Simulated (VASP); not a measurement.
# Hf3Ge (P-6m2) in VASP: relaxation of cell and atoms with PBE

Aim: the relaxation of cell and atoms of Hf3Ge with PBE.

Program: VASP 6.6.1. These are calculated values, not measurements. Logs are shortened: lines on timing, memory, paths and dates and some standing lists are left out, and cuts for length are marked.

## (1) The cell of the first run

Symmetry: P-6m2, No. 187, hexagonal system. The conventional cell has a = 3.188 Å, b = 3.188 Å, c = 9.538 Å, α = 90.00°, β = 90.00°, γ = 120.00°. Within 4.1 Å of Hf (site symmetry -6m2) lie 12 Hf at 3.14 to 3.19 Å. Within 3.8 Å of Hf (site symmetry 3m) lie 3 Ge at 2.88 Å and 9 Hf at 3.14 to 3.19 Å. Ge (site symmetry -6m2) has 6 Hf at 2.88 Å and 6 Ge at 3.19 Å within 3.8 Å.

The cell was generated, and may not be a known phase.

## (2) Relaxation of cell and atoms, PBE

INCAR

```
PREC = Accurate
ENCUT = 500
EDIFF = 1E-7
ISMEAR = 0
SIGMA = 0.1
LREAL = F
LASPH = T
NELM = 120
ALGO = Normal
ISIF = 3
LWAVE = F
LCHARG = F
GGA = PE
IBRION = 2
NSW = 100
EDIFFG = -0.01
GGA_COMPAT = F
NELMIN = 4
```

KPOINTS

```
Automatic mesh
0
Gamma
  18 18 6
```

POSCAR

```
Hf3Ge
1.0
    3.1881043996      0.0000000000      0.0000000000
   -1.5940521998      2.7609794000      0.0000000000
    0.0000000000      0.0000000000      9.5376948620
Hf Ge
3 1
Direct
    0.6666666667      0.3333333333      0.5000000000
    0.3333333333      0.6666666667      0.7673614635
    0.3333333333      0.6666666667      0.2326385365
    0.6666666667      0.3333333333      0.0000000000
```

Potentials or basis: VASP PAW PBE potentials, release 64 (Hf_pv, Ge_d).

Command:

```console
$ cat potpaw_PBE.64/Hf_pv/POTCAR potpaw_PBE.64/Ge_d/POTCAR > POTCAR
$ mpirun -np 1 vasp_std > vasp.out
```

OUTCAR:

```text
PREC = Accurate
   ENCUT = 500
   EDIFF = 1E-7
   ISMEAR = 0
   LREAL = F
   LASPH = T
   NELM = 120
   ISIF = 3
   GGA = PE
   IBRION = 2
   NSW = 100
   EDIFFG = -0.01
   NELMIN = 4

 ion  position               nearest neighbor table
   1  0.667  0.333  0.500-   2 3.14   3 3.14   2 3.14   3 3.14   2 3.14   3 3.14
   2  0.333  0.667  0.767-   4 2.88   4 2.88   4 2.88   1 3.14   1 3.14   1 3.14
   3  0.333  0.667  0.233-   4 2.88   4 2.88   4 2.88   1 3.14   1 3.14   1 3.14
   4  0.667  0.333  0.000-   2 2.88   3 2.88   2 2.88   3 2.88   2 2.88   3 2.88

  LATTYP: Found a hexagonal cell.
 ALAT       =     3.1881043996
 C/A-ratio  =     2.9916507324

  Lattice vectors:

 A1 = (   3.1881043996,   0.0000000000,   0.0000000000)
 A2 = (  -1.5940521998,   2.7609794000,   0.0000000000)
 A3 = (   0.0000000000,   0.0000000000,   9.5376948620)

Analysis of symmetry for initial positions (statically):
=====================================================================
 Subroutine PRICEL returns:
 Original cell was already a primitive cell.

 Routine SETGRP: Setting up the symmetry group for a
 hexagonal supercell.

 Subroutine GETGRP returns: Found 12 space group operations
 (whereof 12 operations were pure point group operations)
 out of a pool of 24 trial point group operations.

The static configuration has the point symmetry D_3h.

Analysis of symmetry for dynamics (positions and initial velocities):
=====================================================================
 Subroutine PRICEL returns:
 Original cell was already a primitive cell.

 Routine SETGRP: Setting up the symmetry group for a
 hexagonal supercell.

 Subroutine GETGRP returns: Found 12 space group operations
 (whereof 12 operations were pure point group operations)
 out of a pool of 24 trial point group operations.

The dynamic configuration has the point symmetry D_3h.

 Subroutine INISYM returns: Found 12 space group operations
 (whereof 12 operations are pure point group operations),
 and found     1 'primitive' translations

----------------------------------------------------------------------------------------

                                     Primitive cell

  volume of cell :      83.9536

  direct lattice vectors                    reciprocal lattice vectors
     3.188104400  0.000000000  0.000000000     0.313666014  0.181095158  0.000000000
    -1.594052200  2.760979400  0.000000000     0.000000000  0.362190316  0.000000000
     0.000000000  0.000000000  9.537694862     0.000000000  0.000000000  0.104847137

  length of vectors
     3.188104400  3.188104400  9.537694862     0.362190316  0.362190316  0.104847137

  position of ions in fractional coordinates (direct lattice)
     0.666666667  0.333333333  0.500000000
     0.333333333  0.666666667  0.767361464
     0.333333333  0.666666667  0.232638536
     0.666666667  0.333333333  0.000000000

  ion indices of the primitive-cell ions
   primitive index   ion index
                 1           1
                 2           2
                 3           3
                 4           4

----------------------------------------------------------------------------------------

 KPOINTS: Automatic mesh

Automatic generation of k-mesh.
 Grid dimensions read from file:
 generate k-points for:   18   18    6

 Generating k-lattice:

  Cartesian coordinates                     Fractional coordinates (reciprocal lattice)
     0.017425890  0.010060842  0.000000000     0.055555556  0.000000000  0.000000000
     0.000000000  0.020121684  0.000000000     0.000000000  0.055555556  0.000000000
     0.000000000  0.000000000  0.017474523     0.000000000  0.000000000  0.166666667

  Length of vectors
     0.020121684  0.020121684  0.017474523

  Shift w.r.t. Gamma in fractional coordinates (k-lattice)
     0.000000000  0.000000000  0.000000000

 Subroutine IBZKPT returns following result:
 ===========================================

 Found    148 irreducible k-points:

 Following reciprocal coordinates:
            Coordinates               Weight
  0.000000  0.000000  0.000000      1.000000
  0.055556  0.000000  0.000000      6.000000
  0.111111  0.000000  0.000000      6.000000
  0.166667  0.000000  0.000000      6.000000
  0.222222 -0.000000  0.000000      6.000000
  0.277778  0.000000  0.000000      6.000000
[... 16 lines left out ...]
  0.333333  0.111111  0.000000     12.000000
  0.388889  0.111111  0.000000     12.000000
 [... further k-points ...]
   k-points           NKPTS =    148   k-points in BZ     NKDIM =    148   number of bands    NBANDS=     26
   number of dos      NEDOS =    301   number of ions     NIONS =      4
   total plane-waves  NPLWV =  40320
   dimension x,y,z NGX =    24 NGY =   24 NGZ =   70
   dimension x,y,z NGXF=    48 NGYF=   48 NGZF=  140
   ions per type =               3   1
   NGX,Y,Z   is equivalent  to a cutoff of  12.51, 12.51, 12.20 a.u.
   NGXF,Y,Z  is equivalent  to a cutoff of  25.03, 25.03, 24.40 a.u.
 SYSTEM =  unknown system
   PREC   = accura    normal or accurate (medium, high low for compatibility)
   ISTART =      0    job   : 0-new  1-cont  2-samecut
   ICHARG =      2    charge: 1-file 2-atom 10-const
   ISPIN  =      1    spin polarized calculation?
   LNONCOLLINEAR =      F non collinear calculations
   LSORBIT =      F    spin-orbit coupling
   LASPH  =      T    aspherical Exc in radial PAW
   ENCUT  =  500.0 eV  36.75 Ry    6.06 a.u.   5.81  5.81 17.39*2*pi/ulx,y,z
   NELM   =    120;   NELMIN=  4; NELMDL= -5     # of ELM steps
   EDIFF  = 0.1E-06   stopping-criterion for ELM
   LREAL  =      F    real-space projection
   EDIFFG = -.1E-01   stopping-criterion for IOM
   NSW    =    100    number of steps for IOM
   IBRION =      2    ionic relax: 0-MD 1-quasi-New 2-CG
   NFREE  =      1    steps in history (QN), initial steepest desc. (CG)
   ISIF   =      3    stress and relaxation
   ISYM   =      2    0-nonsym 1-usesym 2-fastsym
   POTIM  = 0.5000    time-step for ionic-motion
   TEBEG  =    0.0;   TEEND  =   0.0 temperature during run
   PSTRESS=    0.0 pullay stress
   NELECT =      44.0000    total number of electrons
   NUPDOWN=      -1.0000    fix difference up-down
   EMIN   =  10.00;   EMAX   =-10.00  energy-range for DOS
   EFERMI =   0.00;   METHOD = LEGACY
   ISMEAR =     0;   SIGMA  =   0.10  broadening in eV -4-tet -1-fermi 0-gaus
   EFERMI_NEDOS =   21; number of points for ismear=-14 and -15
   IALGO  =     38    algorithm
   IMIX   =      4    mixing-type and parameters
     AMIX     =   0.40;   BMIX     =  1.00
     AMIX_MAG =   1.60;   BMIX_MAG =  1.00
  volume/ion in A,a.u.               =      20.99       141.64
  Fermi-wavevector in a.u.,A,eV,Ry     =   1.319915  2.494278 23.703744  1.742176
  Thomas-Fermi vector in A             =   2.449779
   LORBIT       =      0    0 simple, 1 ext, 2 COOP (PROOUT), +10 PAW based schemes
   GGA     = PE    functional components
   LHFCALC =     F    Hartree Fock is set to
   AEXX    =    0.0000 exact exchange contribution
   IVDW    =     0    specifies the selected vdW correction
   LEPSILON=     F    determine dielectric tensor
   LRPA    =     F    only Hartree local field effects (RPA)
 conjugate gradient relaxation of ions
 non-spin polarized calculation
 Gauss-broadening in eV      SIGMA  =   0.10
  energy-cutoff  :      500.00
  volume of cell :       83.95
 maximum number of plane-waves:      2148
 NGX is ok and might be reduce to    24
   NGX = 11   NGY = 11   NGZ = 35

--------------------------------------- Ionic step        1  -------------------------------------------

 number of electron      44.0000012 magnetization

 Free energy of the ion-electron system (eV)
  ---------------------------------------------------
  ext. energy  EPLUGINS =         0.00000000
  ---------------------------------------------------
  free energy    TOTEN  =       -35.02187969 eV

  energy without entropy =      -35.00609999  energy(sigma->0) =      -35.01398984

------------------------ aborting loop because EDIFF is reached ----------------------------------------

  FORCE on cell =-STRESS in cart. coord.  units (eV):
  Direction    XX          YY          ZZ          XY          YZ          ZX
  --------------------------------------------------------------------------------------
  -------------------------------------------------------------------------------------
  Total       -0.1801869     -0.1801869      0.1927954      0.0000000      0.0000000     -0.0000000
  in kB       -3.4387028     -3.4387028      3.6793254      0.0000000      0.0000000     -0.0000000
  external PRESSURE =      -1.0660267 kB  Pullay stress =       0.0000000 kB
[... 213 lines left out ...]
  energy  without entropy=      -35.0143803176  energy(sigma->0) =      -35.02196803

--------------------------------------- Ionic step        7  -------------------------------------------

 number of electron      44.0000016 magnetization

 Free energy of the ion-electron system (eV)
  ---------------------------------------------------
  ext. energy  EPLUGINS =         0.00000000
  ---------------------------------------------------
  free energy    TOTEN  =       -35.02958676 eV

  energy without entropy =      -35.01440946  energy(sigma->0) =      -35.02199811

 E-fermi :   5.3558     XC(G=0): -11.4057

 val. band max:        5.3526767287   @ k =   0.3889   0.1667   0.0000
 cond. band min:       5.3597871204   @ k =   0.1667   0.0556   0.3333
 fundamental gap:      0.0071103917
 Fermi energy:         5.3558121360

 k-point     1 :       0.0000    0.0000    0.0000
  band No.  band energies     occupation
      1     -25.5033      2.00000
      2     -25.2883      2.00000
      3     -24.8582      2.00000
      4     -24.8572      2.00000
      5     -24.8572      2.00000
      6     -24.8421      2.00000
[... 685 lines left out ...]
     25       6.7355      0.00000
     26       7.0588      0.00000

 [... further k-points ...]

------------------------ aborting loop because EDIFF is reached ----------------------------------------

  FORCE on cell =-STRESS in cart. coord.  units (eV):
  Direction    XX          YY          ZZ          XY          YZ          ZX
  --------------------------------------------------------------------------------------
  -------------------------------------------------------------------------------------
  Total        0.0056820      0.0056820      0.0111118      0.0000000      0.0000000     -0.0000000
  in kB        0.1086252      0.1086252      0.2124289      0.0000000      0.0000000     -0.0000000
  external PRESSURE =       0.1432264 kB  Pullay stress =       0.0000000 kB
[... 19 lines left out ...]
  FREE ENERGIE OF THE ION-ELECTRON SYSTEM (eV)
  ---------------------------------------------------
  free  energy   TOTEN  =       -35.0295867572 eV

  energy  without entropy=      -35.0144094551  energy(sigma->0) =      -35.02199811

 reached required accuracy - stopping structural energy minimisation
```

Run time: 31 min. Hardware: 1 thread of Intel Xeon 8259CL, shared host; peak memory 0.41 GiB.

Results:

| Property | Result |
| --- | --- |
| Free energy | -35.0296 eV |
| Relaxed volume | 20.95 Å³/atom |
| Relaxed cell | a = 3.181 Å, b = 3.181 Å, c = 9.566 Å, α = 90.00°, β = 90.00°, γ = 120.00° |
| Space group after relaxing (to 0.1 Å) | P-6m2 (No. 187) |
| Energy gained by relaxing | 1.9 meV/atom |
| Ionic steps | 7 |
| Pressure after relaxing | 0.0 GPa |
| Largest force after relaxing | 0.004 eV/Å |
| Band gap on the k mesh | zero (bands 22 and 23 overlap by 1.82 eV) |

Forces on the atoms (eV/Å):
```
Hf   0.000  0.000  0.000
Hf   0.000  0.000 -0.004
Hf   0.000  0.000  0.004
Ge   0.000  0.000  0.000
```

Step by step:
| step | energy change (eV) | largest force (eV/Å) | pressure (GPa) | volume (Å³) |
| --- | --- | --- | --- | --- |
| 1 | 0.0000 | 0.2406 | -0.11 | 83.95 |
| 2 | -0.0052 | 0.1450 | 0.06 | 83.78 |
| 3 | -0.0070 | 0.0475 | 0.24 | 83.61 |
| 4 | -0.0075 | 0.0041 | -0.31 | 84.03 |
| 5 | -0.0076 | 0.0170 | -0.14 | 83.91 |
| 6 | -0.0077 | 0.0022 | 0.09 | 83.76 |
| 7 | -0.0077 | 0.0035 | 0.01 | 83.81 |

Final structure:
```cif
data_structure
_symmetry_space_group_name_H-M 'P 1'
_symmetry_Int_Tables_number 1
_cell_length_a 3.1806
_cell_length_b 3.1806
_cell_length_c 9.5658
_cell_angle_alpha 90.000
_cell_angle_beta 90.000
_cell_angle_gamma 120.000
_cell_volume 83.81
loop_
_atom_site_label
_atom_site_type_symbol
_atom_site_fract_x
_atom_site_fract_y
_atom_site_fract_z
_atom_site_occupancy
Hf1 Hf 0.66667 0.33333 0.50000 1
Hf2 Hf 0.33333 0.66667 0.76438 1
Hf3 Hf 0.33333 0.66667 0.23562 1
Ge1 Ge 0.66667 0.33333 0.00000 1
```

Levels at points of the mesh, in eV from the Fermi level:
```csv
k point,band 19,band 20,band 21,band 22,band 23,band 24,band 25,band 26
"(0.00, 0.00, 0.00)",-0.91,0.40,0.97,1.16,1.16,1.36,1.36,1.74
"(0.50, 0.00, 0.00)",-2.02,-1.70,-1.31,-0.69,0.92,1.25,1.26,1.45
"(0.00, 0.00, 0.50)",-1.17,0.33,1.13,1.22,1.22,1.28,1.28,1.83
"(0.50, 0.00, 0.50)",-2.22,-1.76,-1.28,-0.41,0.83,0.96,1.38,2.80
```

Caveat: spin-orbit coupling is left out, which moves the levels of the heavy elements.
